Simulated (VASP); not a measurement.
OSZICAR of a VASP run on KMgF3 (cubic perovskite):

**OSZICAR**
```
...
RMM:   9    -0.211140328968E+00   -0.19216E-04   -0.79660E-06  3386   0.766E-03    0.128E-03
RMM:  10    -0.211143091461E+00   -0.27625E-05   -0.29011E-06  3233   0.311E-03    0.816E-04
RMM:  11    -0.211146273200E+00   -0.31817E-05    0.13465E-07  3168   0.168E-03    0.148E-04
RMM:  12    -0.211145167771E+00    0.11054E-05   -0.33575E-07  2972   0.881E-04    0.489E-05
RMM:  13    -0.211145575943E+00   -0.40817E-06    0.86315E-09  2615   0.527E-04    0.234E-05
RMM:  14    -0.211145788559E+00   -0.21262E-06   -0.15565E-07  2607   0.382E-04    0.148E-05
RMM:  15    -0.211145839777E+00   -0.51218E-07    0.16562E-08  2288   0.318E-04    0.956E-06
 Linear response to external field, progress :
  Direction:   2
       N       E                     dE             d eps       ncg     rms          rms(c)
RMM:   1    -0.202844989164E+00   -0.20284E+00   -0.34368E-01  3105   0.299E+00
RMM:   2    -0.203521701820E+00   -0.67671E-03   -0.19204E-02  3033   0.626E-01    0.800E-01
RMM:   3    -0.196003974233E+00    0.75177E-02   -0.16375E-02  2674   0.753E-01    0.423E-01
RMM:   4    -0.203790513033E+00   -0.77865E-02   -0.83774E-03  2710   0.616E-01    0.139E-01
RMM:   5    -0.210203790565E+00   -0.64133E-02   -0.20610E-03  2987   0.265E-01    0.280E-02
RMM:   6    -0.210656656603E+00   -0.45287E-03   -0.30822E-04  3141   0.769E-02    0.225E-02
RMM:   7    -0.211128794015E+00   -0.47214E-03   -0.68764E-05  2967   0.391E-02    0.575E-03
RMM:   8    -0.211120719659E+00    0.80744E-05   -0.22750E-05  3159   0.182E-02    0.159E-03
RMM:   9    -0.211140031782E+00   -0.19312E-04   -0.60725E-06  3387   0.749E-03    0.121E-03
RMM:  10    -0.211142792753E+00   -0.27610E-05    0.28774E-07  3254   0.308E-03    0.733E-04
RMM:  11    -0.211145377845E+00   -0.25851E-05    0.42794E-08  3143   0.158E-03    0.102E-04
RMM:  12    -0.211144579393E+00    0.79845E-06    0.20162E-07  2935   0.827E-04    0.545E-05
RMM:  13    -0.211144955695E+00   -0.37630E-06    0.21630E-07  2629   0.504E-04    0.275E-05
RMM:  14    -0.211145195981E+00   -0.24029E-06    0.76854E-08  2639   0.366E-04    0.174E-05
RMM:  15    -0.211145254949E+00   -0.58967E-07   -0.69667E-08  2307   0.303E-04    0.495E-06
 Linear response to external field, progress :
  Direction:   3
       N       E                     dE             d eps       ncg     rms          rms(c)
RMM:   1    -0.202920385658E+00   -0.20292E+00   -0.34443E-01  3090   0.299E+00
RMM:   2    -0.203523856219E+00   -0.60347E-03   -0.19291E-02  3013   0.620E-01    0.799E-01
RMM:   3    -0.196015691449E+00    0.75082E-02   -0.16435E-02  2662   0.753E-01    0.424E-01
RMM:   4    -0.203803296380E+00   -0.77876E-02   -0.83893E-03  2698   0.616E-01    0.139E-01
RMM:   5    -0.210209538716E+00   -0.64062E-02   -0.20128E-03  2959   0.262E-01    0.277E-02
RMM:   6    -0.210665906707E+00   -0.45637E-03   -0.29344E-04  3110   0.749E-02    0.219E-02
RMM:   7    -0.211131267372E+00   -0.46536E-03   -0.67543E-05  2944   0.380E-02    0.530E-03
RMM:   8    -0.211122370306E+00    0.88971E-05   -0.17486E-05  3123   0.173E-02    0.178E-03
RMM:   9    -0.211140795647E+00   -0.18425E-04   -0.84946E-06  3354   0.702E-03    0.130E-03
RMM:  10    -0.211143954482E+00   -0.31588E-05   -0.56034E-07  3205   0.297E-03    0.634E-04
RMM:  11    -0.211145901346E+00   -0.19469E-05   -0.62550E-07  3093   0.154E-03    0.976E-05
RMM:  12    -0.211145384351E+00    0.51699E-06    0.31532E-07  2944   0.838E-04    0.561E-05
RMM:  13    -0.211145903634E+00   -0.51928E-06   -0.57419E-08  2561   0.518E-04    0.236E-05
RMM:  14    -0.211146074810E+00   -0.17118E-06    0.62989E-08  2432   0.385E-04    0.162E-05
RMM:  15    -0.211146171369E+00   -0.96558E-07   -0.39045E-08  2314   0.331E-04    0.661E-06
 Linear response DOF=           4
 Linear response progress:
  Degree of freedom:   1/  4
       N       E                     dE             d eps       ncg     rms          rms(c)
RMM:   1    -0.311676049704E+00   -0.31168E+00    0.15550E-01  2706   0.280E+00
RMM:   2    -0.313657363435E+00   -0.19813E-02   -0.25672E-02  2610   0.675E-01    0.395E-02
RMM:   3    -0.315515277248E+00   -0.18579E-02   -0.35189E-03  2971   0.220E-01    0.305E-02
RMM:   4    -0.315844612478E+00   -0.32934E-03   -0.38274E-04  3156   0.604E-02    0.293E-02
RMM:   5    -0.315945403679E+00   -0.10079E-03   -0.14284E-04  3076   0.385E-02    0.549E-03
RMM:   6    -0.315978783273E+00   -0.33380E-04   -0.10881E-05  3163   0.121E-02    0.123E-03
RMM:   7    -0.315989716323E+00   -0.10933E-04   -0.36053E-06  3198   0.496E-03    0.924E-04
RMM:   8    -0.315990412130E+00   -0.69581E-06    0.44259E-06  3285   0.185E-03    0.339E-04
RMM:   9    -0.315987619564E+00    0.27926E-05   -0.13501E-07  3365   0.930E-04    0.885E-05
RMM:  10    -0.315987342916E+00    0.27665E-06    0.33633E-07  3430   0.509E-04    0.721E-05
RMM:  11    -0.315987117633E+00    0.22528E-06   -0.42795E-08  3389   0.349E-04    0.624E-05
RMM:  12    -0.315987400781E+00   -0.28315E-06    0.10257E-08  3430   0.272E-04    0.425E-06
RMM:  13    -0.315987378115E+00    0.22666E-07   -0.96002E-08  3164   0.238E-04    0.345E-06
RMM:  14    -0.315987364069E+00    0.14046E-07   -0.56147E-08  3148   0.227E-04    0.153E-06
RMM:  15    -0.315987358884E+00    0.51849E-08   -0.66104E-08  3168   0.223E-04    0.463E-07
 Linear response progress:
  Degree of freedom:   2/  4
       N       E                     dE             d eps       ncg     rms          rms(c)
RMM:   1    -0.266685157757E-02   -0.26669E-02    0.10104E-02  2752   0.577E-01
RMM:   2    -0.261328763807E-02    0.53564E-04   -0.14571E-04  2707   0.775E-02    0.408E-02
RMM:   3    -0.256700985570E-02    0.46278E-04   -0.28402E-05  2752   0.315E-02    0.239E-02
RMM:   4    -0.253774331316E-02    0.29267E-04   -0.42290E-05  2730   0.386E-02    0.319E-03
RMM:   5    -0.252548369263E-02    0.12260E-04   -0.23471E-06  2855   0.104E-02    0.716E-04
RMM:   6    -0.252362391674E-02    0.18598E-05   -0.35189E-07  3074   0.266E-03    0.512E-04
RMM:   7    -0.252275204276E-02    0.87187E-06   -0.66957E-08  3087   0.124E-03    0.841E-05
RMM:   8    -0.252274144206E-02    0.10601E-07   -0.67732E-09  3223   0.387E-04    0.588E-05
RMM:   9    -0.252274570261E-02   -0.42605E-08    0.81366E-10  3149   0.189E-04    0.165E-05
 Linear response progress:
  Degree of freedom:   3/  4
       N       E                     dE             d eps       ncg     rms          rms(c)
RMM:   1    -0.535440379816E+00   -0.53544E+00    0.63301E-01  4324   0.415E+00
RMM:   2    -0.534798739940E+00    0.64164E-03   -0.50175E-03  4045   0.490E-01    0.846E-02
RMM:   3    -0.536239484793E+00   -0.14407E-02   -0.48647E-04  4004   0.143E-01    0.453E-02
RMM:   4    -0.538090476400E+00   -0.18510E-02   -0.34426E-04  3906   0.112E-01    0.107E-02
RMM:   5    -0.538159225893E+00   -0.68749E-04   -0.45000E-05  4815   0.283E-02    0.294E-03
RMM:   6    -0.538094817059E+00    0.64409E-04   -0.71835E-06  4939   0.951E-03    0.105E-03
RMM:   7    -0.538103475167E+00   -0.86581E-05   -0.14826E-06  5026   0.404E-03    0.390E-04
RMM:   8    -0.538099924779E+00    0.35504E-05   -0.38821E-07  5259   0.173E-03    0.226E-04
RMM:   9    -0.538100456418E+00   -0.53164E-06    0.19186E-07  5244   0.940E-04    0.370E-05
RMM:  10    -0.538100403286E+00    0.53132E-07   -0.84275E-08  5381   0.542E-04    0.406E-05
RMM:  11    -0.538100454621E+00   -0.51335E-07   -0.66200E-08  5383   0.392E-04    0.594E-06
RMM:  12    -0.538100468665E+00   -0.14044E-07   -0.14295E-07  5417   0.321E-04    0.113E-05
RMM:  13    -0.538100488322E+00   -0.19657E-07   -0.11315E-07  5336   0.293E-04    0.413E-06
RMM:  14    -0.538100496450E+00   -0.81280E-08   -0.16969E-07  5098   0.282E-04    0.159E-06
RMM:  15    -0.538100495420E+00    0.10302E-08   -0.49302E-08  4877   0.277E-04    0.250E-06
 Linear response progress:
  Degree of freedom:   4/  4
       N       E                     dE             d eps       ncg     rms          rms(c)
RMM:   1    -0.535767373527E+00   -0.53577E+00    0.80154E-01  2650   0.420E+00
RMM:   2    -0.535965031718E+00   -0.19766E-03   -0.63044E-03  2546   0.501E-01    0.110E-01
RMM:   3    -0.537548989574E+00   -0.15840E-02   -0.73016E-04  2487   0.157E-01    0.595E-02
RMM:   4    -0.539720085805E+00   -0.21711E-02   -0.66249E-04  2506   0.144E-01    0.134E-02
RMM:   5    -0.539659990781E+00    0.60095E-04   -0.66391E-05  2967   0.322E-02    0.343E-03
RMM:   6    -0.539613636798E+00    0.46354E-04   -0.11239E-05  2973   0.114E-02    0.884E-04
RMM:   7    -0.539632720829E+00   -0.19084E-04   -0.23928E-06  2972   0.461E-03    0.256E-04
RMM:   8    -0.539628517623E+00    0.42032E-05   -0.74277E-07  3223   0.205E-03    0.918E-05
RMM:   9    -0.539627279916E+00    0.12377E-05   -0.23638E-08  3311   0.105E-03    0.429E-05
RMM:  10    -0.539627643693E+00   -0.36378E-06   -0.14345E-07  3365   0.584E-04    0.256E-05
RMM:  11    -0.539627871471E+00   -0.22778E-06   -0.82807E-08  3371   0.409E-04    0.751E-06
RMM:  12    -0.539627855819E+00    0.15653E-07   -0.12197E-07  3255   0.337E-04    0.219E-06
RMM:  13    -0.539627835844E+00    0.19975E-07   -0.15030E-07  3251   0.308E-04    0.154E-06
RMM:  14    -0.539627829234E+00    0.66096E-08   -0.90250E-08  3069   0.296E-04    0.113E-06
 Linear response finished
```

### Question
Which electronic solver shows in the log?

### Answer
It is RMM-DIIS, here in the linear-response part of the run. That doesn't mean ALGO = Fast or VeryFast: the INCAR had ALGO = Normal, and the ground-state steps come before the part shown.

### Question
Did the linear response converge, and is the last E the crystal's total energy?

### Answer
Only in part to EDIFF: each of the four displacements ends with an energy change below 1E-8, but the three field responses stop with last changes still above it. The closing line "Linear response finished" shows that this part ran to its end, not that every response met EDIFF. The E column holds response energies, not the crystal's total energy. The run had EDIFF = 1E-8, NELM = 100 (PBE GGA, plane waves, VASP's PBE PAW potentials (set 64)).

The compound is KMgF3 in the cubic perovskite structure. It was relaxed first.
